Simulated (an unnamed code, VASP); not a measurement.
# SrHfO3: VASP beside the unnamed code, part 2 of 2

One calculation is typed for both programs; each brings its own data sets. How far apart do they land? The structure shown is the end of the unnamed-code relaxation below.

VASP 6.6.1 and the unnamed code.

So far: The structure; the unnamed code: relaxation, PBEsol; VASP: single point, PBEsol.

## 3. VASP: single point, PBEsol (continued)

Level of this step: VASP Kohn-Sham DFT of a periodic cell, PBEsol, VASP PAW PBE potentials, recommended; plane waves and PAW (Hf_pv, Sr_sv, O) (VASP).

Numbers of over 12 decimals in the logs are rounded to 6 here.

OUTCAR, selected parts (step 3):

```text
 ion  position               nearest neighbor table
   1  0.500  0.500  0.500-   3 2.03   3 2.03   5 2.11   4 2.11   4 2.11   5 2.11   2 3.61   2 3.61
                             2 3.61   2 3.61   2 3.61   2 3.61   2 3.61   2 3.61
   2  0.000  0.000  0.000-   4 2.93   5 2.93   4 2.93   5 2.93   5 2.93   5 2.93   4 2.93   4 2.93
                             3 2.99   3 2.99   3 2.99   3 2.99   1 3.61   1 3.61   1 3.61   1 3.61
   3  0.500  0.500  0.000-   1 2.03   1 2.03   2 2.99   2 2.99   2 2.99   2 2.99
   4  0.500  0.000  0.500-   1 2.11   1 2.11   2 2.93   2 2.93   2 2.93   2 2.93
   5  0.000  0.500  0.500-   1 2.11   1 2.11   2 2.93   2 2.93   2 2.93   2 2.93

----------------------------------------------------------------------------------------

  volume of cell :      72.6419

  direct lattice vectors                    reciprocal lattice vectors
     4.229629080  0.000000000  0.000000000     0.236427351  0.000000000  0.000000000
     0.000000000  4.229629080  0.000000000     0.000000000  0.236427351  0.000000000
     0.000000000  0.000000000  4.060529748     0.000000000  0.000000000  0.246273285

 Following reciprocal coordinates:
            Coordinates               Weight
  0.000000  0.000000  0.000000      1.000000
  0.142857  0.000000  0.000000      4.000000
  0.285714  0.000000  0.000000      4.000000
  0.428571  0.000000  0.000000      4.000000
  0.142857  0.142857  0.000000      4.000000
  0.285714  0.142857  0.000000      8.000000
  0.428571  0.142857  0.000000      8.000000
  0.285714  0.285714  0.000000      4.000000
  0.428571  0.285714  0.000000      8.000000
  0.428571  0.428571  0.000000      4.000000
  0.000000  0.000000  0.142857      2.000000
  0.142857  0.000000  0.142857      8.000000
  0.285714  0.000000  0.142857      8.000000
[...]
10     -12.8990      2.00000
     11      -1.7641      2.00000
     12      -0.9116      2.00000
     13      -0.4728      2.00000
     14      -0.3631      2.00000
     15       0.0264      2.00000
     16       0.6599      2.00000
     17       0.9254      2.00000
     18       1.1840      2.00000
     19       1.2041      2.00000
     20       6.9245      0.00000
     21       7.8817      0.00000
     22       8.0047      0.00000
     23       8.6755      0.00000
     24       8.8807      0.00000
     25       9.2382      0.00000
     26       9.8007      0.00000
     27       9.8181      0.00000

 k-point    18 :       0.2857    0.2857    0.1429
  band No.  band energies     occupation
      1     -31.3064      2.00000
      2     -26.7540      2.00000
      3     -26.7512      2.00000
      4     -26.7502      2.00000
      5     -14.5563      2.00000
      6     -13.9041      2.00000
      7     -13.8392      2.00000
      8     -13.2633      2.00000
      9     -12.9760      2.00000
     10     -12.9120      2.00000
     11      -1.3492      2.00000
     12      -0.8610      2.00000
     13      -0.8313      2.00000
     14      -0.4210      2.00000
     15      -0.2432      2.00000
     16       0.3143      2.00000
     17       1.1041      2.00000
     18       1.1372      2.00000
     19       1.5218      2.00000
     20       7.3963      0.00000
     21       7.4002      0.00000
     22       7.6246      0.00000
     23       8.4595      0.00000
     24       8.8652      0.00000
     25       9.0623      0.00000
     26       9.9062      0.00000
     27      10.4176      0.00000

 k-point    19 :       0.4286    0.2857    0.1429
  band No.  band energies     occupation
      1     -31.3040      2.00000
      2     -26.7865      2.00000
      3     -26.7529      2.00000
      4     -26.7500      2.00000
      5     -14.5169      2.00000
      6     -13.8738      2.00000
      7     -13.7885      2.00000
      8     -13.2837      2.00000
      9     -12.8704      2.00000
     10     -12.8377      2.00000
     11      -1.8192      2.00000
     12      -1.3472      2.00000
     13      -0.9518      2.00000
     14      -0.5881      2.00000
     15      -0.3421      2.00000
     16       0.3679      2.00000
     17       1.0393      2.00000
     18       1.0940      2.00000
     19       1.6178      2.00000
     20       7.5736      0.00000
     21       8.0693      0.00000
     22       8.1533      0.00000
     23       8.9424      0.00000
     24       9.2861      0.00000
     25       9.3918      0.00000
     26       9.7702      0.00000
     27      10.3591      0.00000

 k-point    20 :       0.4286    0.4286    0.1429
  band No.  band energies     occupation
      1     -31.3015      2.00000
      2     -26.7863      2.00000
      3     -26.7861      2.00000
      4     -26.7517      2.00000
      5     -14.3348      2.00000
      6     -13.9019      2.00000
      7     -13.8516      2.00000
      8     -13.2718      2.00000
      9     -12.7746      2.00000
     10     -12.7703      2.00000
     11      -2.0245      2.00000
     12      -1.6593      2.00000
     13      -1.4867      2.00000
     14      -0.5921      2.00000
     15      -0.5660      2.00000
     16       0.3933      2.00000
     17       1.0446      2.00000
     18       1.0556      2.00000
     19       1.8644      2.00000
     20       8.1343      0.00000
     21       8.1522      0.00000
     22       8.5140      0.00000
     23       8.7521      0.00000
     24       9.6135      0.00000
     25       9.9330      0.00000
     26      10.0982      0.00000
     27      10.6557      0.00000

 [... further k-points ...]

------------------------ aborting loop because EDIFF is reached ----------------------------------------

  FORCE on cell =-STRESS in cart. coord.  units (eV):
  Direction    XX          YY          ZZ          XY          YZ          ZX
  --------------------------------------------------------------------------------------
  augment    40.41751    40.41751    40.58893    -0.00000     0.00000     0.00000
  -------------------------------------------------------------------------------------
  Total       -5.2727291     -5.2727291     -0.5986031      0.0000000      0.0000000      0.0000000
  in kB     -116.2943940   -116.2943940    -13.2026863      0.0000000      0.0000000      0.0000000
  external PRESSURE =     -81.9304914 kB  Pullay stress =       0.0000000 kB

 VOLUME and BASIS-vectors are now :
 -----------------------------------------------------------------------------
  energy-cutoff  :      520.00
  volume of cell :       72.64
      direct lattice vectors                 reciprocal lattice vectors
     4.229629080  0.000000000  0.000000000     0.236427351  0.000000000  0.000000000
     0.000000000  4.229629080  0.000000000     0.000000000  0.236427351  0.000000000
     0.000000000  0.000000000  4.060529748     0.000000000  0.000000000  0.246273285

 POSITION                                       TOTAL-FORCE (eV/Angst)
 -----------------------------------------------------------------------------------
      2.11481      2.11481      2.03026         0.000000      0.000000      0.000000
      0.00000      0.00000      0.00000         0.000000      0.000000      0.000000
      2.11481      2.11481      0.00000         0.000000      0.000000      0.000000
      2.11481      0.00000      2.03026         0.000000      0.000000      0.000000
      0.00000      2.11481      2.03026         0.000000      0.000000      0.000000
 -----------------------------------------------------------------------------------
    total drift:                                0.000000     -0.000000     -0.000000

  FREE ENERGIE OF THE ION-ELECTRON SYSTEM (eV)
  ---------------------------------------------------
  free  energy   TOTEN  =       -44.9544624276 eV

  energy  without entropy=      -44.9544624276  energy(sigma->0) =      -44.95446243

[... 4 further parts left out ...]
```

The run ends at a pressure of -8.19 GPa.

## 4. Comparison

Known differences besides the potentials themselves: the data sets hold 54 valence electrons in the unnamed code (on its PAW soft_1 files) and 38 in VASP; the cutoff is 600 eV in the unnamed code and 520 eV in VASP; the unnamed code makes its cores anew for this functional, VASP keeps those of its PBE data sets; the unnamed code's pressure holds a Pulay correction, VASP's none. Total energies have different zeros and are not compared.

Both answers:

```
              quantity  unnamed  VASP  difference
        pressure (GPa)   -6.93  -8.19       +1.27
gap on the k mesh (eV)   3.553  3.506      +0.047
```

A gap on the mesh is an upper bound, since the band edges may lie between its points; neither run holds spin-orbit coupling, which can move the band edges of a compound of Hf.

## 5. Outcome

| Item | Value |
| --- | --- |
| difference in pressure (single point, PBEsol) | 1.3 GPa |
| difference in gap on the k mesh (single point, PBEsol) | 0.047 eV |

In words: The difference in pressure is 1.3 GPa (single point, PBEsol), beyond the 1 GPa picked in this series as the mark of a large difference. The data sets hold unlike numbers of valence electrons (54 in the unnamed code and 38 in VASP), so part of the differences may come from the potentials. What causes the difference of the single point, PBEsol pair stays open here. Such differences can come from data sets, numerical settings and the points named under the comparisons, not from the functional's error against experiment.

What the underlying runs cost (PBEsol, SrHfO3, 5 atoms, k-mesh 7×7×7), on shared hosts:

| program | run | cutoff | hardware | wall time |
| --- | --- | --- | --- | --- |
| VASP | SCF | 520 eV | 1 MPI rank of an x86-64 processor (model not recorded) | not given |
| unnamed code | cell relaxation and bands | 600 eV | 4 threads of Arm Neoverse N1 | 33 s |

[Lines on the potential files, build, host, timing and source positions are cut from VASP's logs without a mark.]

[Logs are printed without paths, hosts, clocks, repeated set-up lines and the standing remarks that a program may print on its own settings, such as how far it seeks lower states.]

[Hosts, paths, dates, database ids (printed as entryN), source tags and the programs' standing remarks are cut or masked in the printed files.]

[VASP runs that did not converge can be left out without a line of their own.]
